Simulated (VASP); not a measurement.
Output of a VASP run:

File OUTCAR:
```
 ion  position               nearest neighbor table
   1  0.498  0.511  0.006-   5 2.38   7 2.39   6 2.39   8 2.53
   2  0.246  0.737  0.494-   7 2.39   8 2.39   5 2.40   6 2.45
   3  0.999  0.009  0.008-   8 2.36   6 2.40   7 2.44   5 2.45
   4  0.749  0.256  0.498-   7 2.37   6 2.42   8 2.42   5 2.48
   5  0.875  0.871  0.499-   1 2.38   2 2.40   3 2.45   4 2.48
   6  0.124  0.632  0.000-   1 2.39   3 2.40   4 2.42   2 2.45
   7  0.388  0.376  0.512-   4 2.37   2 2.39   1 2.39   3 2.44
   8  0.620  0.107  0.983-   3 2.36   2 2.39   4 2.42   1 2.53
  LATTYP: Found a body centered tetragonal cell.
 ALAT       =     5.6100000000
 C/A-ratio  =     1.9643493761
 Subroutine PRICEL returns:
 Original cell was already a primitive cell.
 Subroutine GETGRP returns: Found  1 space group operations
The static configuration has the point symmetry C_1 .
The dynamic configuration has the point symmetry C_1 .
 Subroutine INISYM returns: Found  1 space group operations
 Subroutine IBZKPT returns following result:
 Found     19 irreducible k-points:

 Following reciprocal coordinates:
            Coordinates               Weight
  0.000000  0.000000  0.000000      1.000000
  0.333333 -0.000000  0.000000      2.000000
 -0.000000  0.333333  0.000000      2.000000
  0.333333  0.333333  0.000000      2.000000
 -0.333333  0.333333  0.000000      2.000000
  0.000000  0.000000  0.250000      2.000000
  0.333333  0.000000  0.250000      2.000000
 -0.333333  0.000000  0.250000      2.000000
  0.000000  0.333333  0.250000      2.000000
  0.333333  0.333333  0.250000      2.000000
 -0.333333  0.333333  0.250000      2.000000
  0.000000 -0.333333  0.250000      2.000000
  0.333333 -0.333333  0.250000      2.000000
 -0.333333 -0.333333  0.250000      2.000000
  0.000000  0.000000  0.500000      1.000000
  0.333333 -0.000000  0.500000      2.000000
 -0.000000  0.333333  0.500000      2.000000
  0.333333  0.333333  0.500000      2.000000
 -0.333333  0.333333  0.500000      2.000000
   k-points           NKPTS =     19   k-points in BZ     NKDIM =     19   number of bands    NBANDS=     43
   number of dos      NEDOS =    301   number of ions     NIONS =      8
   total plane-waves  NPLWV =  64000
   dimension x,y,z NGX =    40 NGY =   40 NGZ =   40
   dimension x,y,z NGXF=    80 NGYF=   80 NGZF=   80
   ions per type =               2   2   4
   PREC   = accura    normal or accurate (medium, high low for compatibility)
   ISTART =      0    job   : 0-new  1-cont  2-samecut
   ICHARG =      2    charge: 1-file 2-atom 10-const
   ISPIN  =      1    spin polarized calculation?
   LNONCOLLINEAR =      F non collinear calculations
   LSORBIT =      F    spin-orbit coupling
   INIWAV =      1    electr: 0-lowe 1-rand  2-diag
   ENCUT  =  300.0 eV  22.05 Ry    4.70 a.u.   9.59  9.59  9.59*2*pi/ulx,y,z
   NELM   =    100;   NELMIN=  2; NELMDL= -5     # of ELM steps
   EDIFF  = 0.1E-05   stopping-criterion for ELM
   LREAL  =      F    real-space projection
   NLSPLINE    = F    spline interpolate recip. space projectors
   LMAXMIX     =    4 max onsite mixed and CHGCAR
   VOSKOWN=      0    Vosko Wilk Nusair interpolation
   EDIFFG = 0.1E-04   stopping-criterion for IOM
   NSW    =      0    number of steps for IOM
   NBLOCK =      1;   KBLOCK =      1    inner block; outer block
   IBRION =     -1    ionic relax: 0-MD 1-quasi-New 2-CG
   NFREE  =      0    steps in history (QN), initial steepest desc. (CG)
   ISIF   =      2    stress and relaxation
   ISYM   =      2    0-nonsym 1-usesym 2-fastsym
   TEIN   =    0.0    initial temperature
   TEBEG  =    0.0;   TEEND  =   0.0 temperature during run
   SMASS  =  -3.00    Nose mass-parameter (am)
   PSTRESS=    0.0 pullay stress
   NELECT =      72.0000    total number of electrons
   EFERMI =   0.00;   METHOD = LEGACY
   ISMEAR =    -1;   SIGMA  =   0.05  broadening in eV -4-tet -1-fermi 0-gaus
   IALGO  =     38    algorithm
   LDIAG  =      T    sub-space diagonalisation (order eigenvalues)
   IMIX   =      4    mixing-type and parameters
     AMIX     =   0.40;   BMIX     =  1.00
...
```

OSZICAR:
```
       N       E                     dE             d eps       ncg     rms          rms(c)
DAV:   1     0.585683378027E+03    0.58568E+03   -0.23002E+04  1658   0.157E+03
DAV:   2     0.609647377649E+02   -0.52472E+03   -0.51090E+03  1712   0.441E+02
DAV:   3    -0.267185274955E+02   -0.87683E+02   -0.85674E+02  2112   0.170E+02
DAV:   4    -0.322784589317E+02   -0.55599E+01   -0.54963E+01  2204   0.430E+01
DAV:   5    -0.324851188572E+02   -0.20666E+00   -0.20604E+00  2292   0.861E+00    0.118E+01
DAV:   6    -0.325434820172E+02   -0.58363E-01   -0.32516E+01  2276   0.828E+01    0.879E+00
DAV:   7    -0.307981493657E+02    0.17453E+01   -0.76402E+00  2100   0.630E+01    0.373E+00
DAV:   8    -0.310094473208E+02   -0.21130E+00   -0.35478E+00  2500   0.203E+01    0.308E+00
DAV:   9    -0.308977595053E+02    0.11169E+00   -0.10469E+00  2297   0.162E+01    0.493E-01
DAV:  10    -0.308990395120E+02   -0.12800E-02   -0.65124E-02  2300   0.397E+00    0.168E-01
DAV:  11    -0.309000562925E+02   -0.10168E-02   -0.92388E-03  2457   0.148E+00    0.113E-01
DAV:  12    -0.309001816085E+02   -0.12532E-03   -0.11318E-03  2428   0.811E-01    0.798E-02
DAV:  13    -0.309000952271E+02    0.86381E-04   -0.45960E-04  2396   0.376E-01    0.224E-02
DAV:  14    -0.309001108130E+02   -0.15586E-04   -0.16394E-04  2452   0.190E-01    0.115E-02
DAV:  15    -0.309001119391E+02   -0.11262E-05   -0.19426E-05  2388   0.111E-01    0.861E-03
DAV:  16    -0.309001113559E+02    0.58321E-06   -0.49914E-06  1761   0.359E-02
   1 F= -.30900111E+02 E0= -.30899359E+02  d E =-.150445E-02
```

OUTCAR:
```
------------------------ aborting loop because EDIFF is reached ----------------------------------------
  FORCE on cell =-STRESS in cart. coord.  units (eV):
  Direction    XX          YY          ZZ          XY          YZ          ZX
  --------------------------------------------------------------------------------------
  Total        3.2158882      3.2360912      3.3150003      0.0192986      0.9068423     -0.4533796
  in kB       29.7121583     29.8988174     30.6278731      0.1783029      8.3784759     -4.1888542
  external PRESSURE =      30.0796163 kB  Pullay stress =       0.0000000 kB
  volume of cell :      173.41
      direct lattice vectors                 reciprocal lattice vectors
    -2.805000000  2.805000000  5.510000000     0.000000000  0.178253119  0.090744102
     2.805000000 -2.805000000  5.510000000     0.178253119  0.000000000  0.090744102
     2.805000000  2.805000000 -5.510000000     0.178253119  0.178253119  0.000000000
 POSITION                                       TOTAL-FORCE (eV/Angst)
 -----------------------------------------------------------------------------------
      0.05229     -0.01952      5.52987        -0.461457      0.344773     -0.577964
      2.76437      0.00857      2.69473        -0.084890     -0.249488      0.275319
     -2.75322      2.80033      5.50619        -0.062172      0.062071      0.188368
      0.01125      2.78015      2.79817        -0.212452      0.172070      0.065728
      1.38697      1.40965      6.87888         0.665127      0.135754      0.164494
      1.42703     -1.42598      4.16666        -0.063455     -0.181245     -0.331277
      1.40311      1.47054      1.39075        -0.599626     -0.326488     -0.177898
      1.31820      4.19625     -1.41525         0.818925      0.042552      0.393230
 -----------------------------------------------------------------------------------
    total drift:                                0.001665      0.000043     -0.001459
  FREE ENERGIE OF THE ION-ELECTRON SYSTEM (eV)
  ---------------------------------------------------
  free  energy   TOTEN  =       -30.9001113559 eV

  energy  without entropy=      -30.8986069092  energy(sigma->0) =      -30.89935913
```
(Selected blocks of OUTCAR.)

**POSCAR**
```
CuGaSe2
1
   -2.8050000000     2.8050000000     5.5100000000
    2.8050000000    -2.8050000000     5.5100000000
    2.8050000000     2.8050000000    -5.5100000000
Ga Cu Se
2 2 4
Direct
  0.4983230000   0.5111240000   0.0058410000
  0.2460590000   0.7372880000   0.4942850000
 -0.0011780000   0.0088850000   0.0083980000
  0.7494880000   0.2559220000   0.4975750000
  0.8754920000   0.8714500000   0.4985070000
  0.1239150000   0.6324730000   0.0001880000
  0.3883310000   0.3763110000   0.5122380000
  0.6195700000   0.1065470000  -0.0170320000
```

Task: Write an INCAR and KPOINTS that could have produced this output.

Result: This is not unique; one that fits is the input of the run itself, PBE GGA, plane waves, VASP's PBE PAW potentials (set 64).

KPOINTS:
```
Automatic mesh
0
G
3 3 4
0 0 0
```

### INCAR
```
SYSTEM = CuGaSe2
PREC = Accurate; ENCUT = 300; LREAL = .FALSE.
LASPH = .TRUE.
EDIFF = 1E-6; NELM = 100; ALGO = Normal
LMAXMIX = 4
ISMEAR = -1; SIGMA = 0.05
GGA = PE
ISIF = 2
LWAVE = .FALSE.; LCHARG = .FALSE.
```

POTCAR, in this order: Ga_d Cu Se (PBE.64 set). Program: vasp_std.

At this cut-off the stress carries a Pulay error, which pulls relaxed volumes low.

The structure is a typed CuGaSe2 crystal. The cell was not relaxed at this level, atoms are displaced from their ideal sites.
